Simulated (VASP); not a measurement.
Computed with r2SCAN meta-GGA, VASP's PBE PAW potentials (set 64) (plane waves; VASP).

A VASP calculation is set up with these files.

POSCAR:
```
TiS2 monolayer
1.0
  3.4261506915   0.0000000000   0.0000000000
 -1.7130753457   2.9671338525   0.0000000000
  0.0000000000   0.0000000000  19.5866174707
S Ti
2 1
direct
  0.6666670000   0.3333330000   0.4283354781
  0.3333330000   0.6666670000   0.5716645219
  0.0000000000   0.0000000000   0.5000000000
```

### INCAR
```
SYSTEM = TiS2 monolayer
PREC = Normal
ENCUT = 400
EDIFF = 1E-6
NELM = 100
ALGO = Normal
LREAL = .FALSE.
LASPH = .TRUE.
ISMEAR = 1
SIGMA = 0.1
METAGGA = R2SCAN
LMIXTAU = .TRUE.
LMAXMIX = 4
LWAVE = .FALSE.
LCHARG = .FALSE.
NELMIN = 4
LVHAR = .TRUE.
LORBIT = 11
```

**KPOINTS**
```
Regular mesh
0
gamma
 18 18 1
```

POTCAR, in this order: S Ti_sv (PBE.64 set). Program: vasp_std. Read from the step before: WAVECAR.

Output of the run:

### OUTCAR
```
 ion  position               nearest neighbor table
   1  0.667  0.333  0.428-   3 2.43   3 2.43   3 2.43
   2  0.333  0.667  0.572-   3 2.43   3 2.43   3 2.43
   3  0.000  0.000  0.500-   1 2.43   2 2.43   1 2.43   2 2.43   1 2.43   2 2.43
  LATTYP: Found a hexagonal cell.
 ALAT       =     3.4261506915
 C/A-ratio  =     5.7167997658
 Subroutine PRICEL returns:
 Original cell was already a primitive cell.
 Subroutine GETGRP returns: Found 12 space group operations
The static configuration has the point symmetry D_3d.
The dynamic configuration has the point symmetry D_3d.
 Subroutine INISYM returns: Found 12 space group operations
 Subroutine IBZKPT returns following result:
 Found     37 irreducible k-points:

 Following reciprocal coordinates:
            Coordinates               Weight
  0.000000  0.000000  0.000000      1.000000
  0.055556 -0.000000  0.000000      6.000000
  0.111111 -0.000000  0.000000      6.000000
  0.166667  0.000000  0.000000      6.000000
  0.222222 -0.000000  0.000000      6.000000
  0.277778  0.000000  0.000000      6.000000
  0.333333  0.000000  0.000000      6.000000
  0.388889  0.000000  0.000000      6.000000
  0.444444 -0.000000  0.000000      6.000000
  0.500000 -0.000000  0.000000      3.000000
  0.055556  0.055556  0.000000      6.000000
  0.111111  0.055556  0.000000     12.000000
  0.166667  0.055556  0.000000     12.000000
  0.222222  0.055556  0.000000     12.000000
  0.277778  0.055556  0.000000     12.000000
  0.333333  0.055556  0.000000     12.000000
  0.388889  0.055556  0.000000     12.000000
  0.444444  0.055556  0.000000     12.000000
  0.111111  0.111111  0.000000      6.000000
  0.166667  0.111111  0.000000     12.000000
  0.222222  0.111111  0.000000     12.000000
  0.277778  0.111111  0.000000     12.000000
...
```

**OSZICAR**
```
       N       E                     dE             d eps       ncg     rms          rms(c)
DAV:   1    -0.334257401052E+02   -0.33426E+02   -0.24132E-04  1240   0.160E-01    0.741E-04
DAV:   2    -0.334257424691E+02   -0.23638E-05   -0.32209E-07   832   0.699E-03    0.276E-04
DAV:   3    -0.334257379774E+02    0.44917E-05   -0.30703E-07   744   0.608E-03    0.284E-04
DAV:   4    -0.334257419116E+02   -0.39343E-05   -0.18524E-07   688   0.445E-03    0.249E-04
DAV:   5    -0.334257393076E+02    0.26040E-05   -0.20845E-07   704   0.487E-03    0.595E-05
DAV:   6    -0.334257406745E+02   -0.13670E-05   -0.16909E-07   696   0.476E-03    0.532E-05
DAV:   7    -0.334257401239E+02    0.55068E-06   -0.18418E-08   592   0.157E-03
   1 F= -.33425740E+02 E0= -.33425754E+02  d E =0.413893E-04
```

File OUTCAR:
```
------------------------ aborting loop because EDIFF is reached ----------------------------------------
  FORCE on cell =-STRESS in cart. coord.  units (eV):
  Direction    XX          YY          ZZ          XY          YZ          ZX
  --------------------------------------------------------------------------------------
  Total       -0.0685178     -0.0685178     -0.1121840     -0.0000000      0.0000000      0.0000000
  in kB       -0.5513290     -0.5513291     -0.9026896     -0.0000000      0.0000000      0.0000000
  external PRESSURE =      -0.6684492 kB  Pullay stress =       0.0000000 kB
  volume of cell :      199.11
      direct lattice vectors                 reciprocal lattice vectors
     3.426150692  0.000000000  0.000000000     0.291872743  0.168512789  0.000000000
    -1.713075346  2.967133852  0.000000000     0.000000000  0.337025577  0.000000000
     0.000000000  0.000000000 19.586617471     0.000000000  0.000000000  0.051055268
 POSITION                                       TOTAL-FORCE (eV/Angst)
 -----------------------------------------------------------------------------------
      1.71308      0.98904      8.38964         0.000000      0.000000      0.016418
     -0.00000      1.97809     11.19697        -0.000000     -0.000000     -0.016418
      0.00000      0.00000      9.79331         0.000000      0.000000      0.000000
 -----------------------------------------------------------------------------------
    total drift:                                0.000000      0.000000      0.000000
  FREE ENERGIE OF THE ION-ELECTRON SYSTEM (eV)
  ---------------------------------------------------
  free  energy   TOTEN  =       -33.4257401239 eV

  energy  without entropy=      -33.4257815131  energy(sigma->0) =      -33.42575392

 total charge

# of ion       s       p       d       tot
------------------------------------------
    1        1.343   2.414   0.000   3.757
    2        1.343   2.414   0.000   3.757
    3        2.186   6.200   1.729  10.114
--------------------------------------------------
tot          4.872  11.027   1.729  17.627
```
(Selected blocks of OUTCAR.)

The cell is a sheet with vacuum, built from TiS2 (1T layered).
